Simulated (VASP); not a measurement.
Input:

```
CELL_PARAMETERS angstrom
      0.00000     2.54500     2.54500
      2.54500     0.00000     2.54500
      2.54500     2.54500     0.00000
ATOMIC_POSITIONS crystal
  Zr 0.00000 0.00000 0.00000
  O  0.25000 0.25000 0.25000
  O  0.75000 0.75000 0.75000
```

All values below come from PBE GGA with D3 dispersion (Becke-Johnson damping), VASP's PBE PAW potentials (set 64) (plane waves; VASP). Numerical set-up: 520 eV cut-off, 8×8×8 Γ-centred mesh, tetrahedra with Blöchl corrections, potentials Zr_sv O.

**Question.** Tabulate the total density of states (states/eV per cell) against energy (eV; zero at the valence-band maximum or, without a gap, the Fermi level).

**Answer.** 
```
E (eV) | DOS (states/eV)
    -9.95 |  0.00
    -9.23 |  0.00
    -8.51 |  0.00
    -7.91 |  0.00
    -7.19 |  0.00
    -6.47 |  0.00
    -5.75 | # 0.12
    -5.03 | ######## 1.54
    -4.43 | ############ 2.18
    -3.71 | ############# 2.30
    -2.99 | ########### 1.92
    -2.27 | ############## 2.56
    -1.55 | ############# 2.36
    -0.95 | ################# 3.17
    -0.23 | ## 0.43
     0.49 |  0.00
     1.21 |  0.00
     1.81 |  0.00
     2.53 |  0.00
     3.25 |  0.00
     3.97 | ############################## 5.48
     4.69 | ########## 1.87
     5.29 |  0.00
     6.01 | #### 0.67
     6.73 | ########### 2.02
```
Within 2 eV below the valence-band maximum the largest weight inside VASP's projection spheres is O p.

The compound is ZrO2 in the fluorite structure, the high-temperature cubic form, which is unstable at 0 K; the monoclinic form is the stable one. The cell was not relaxed at this level.
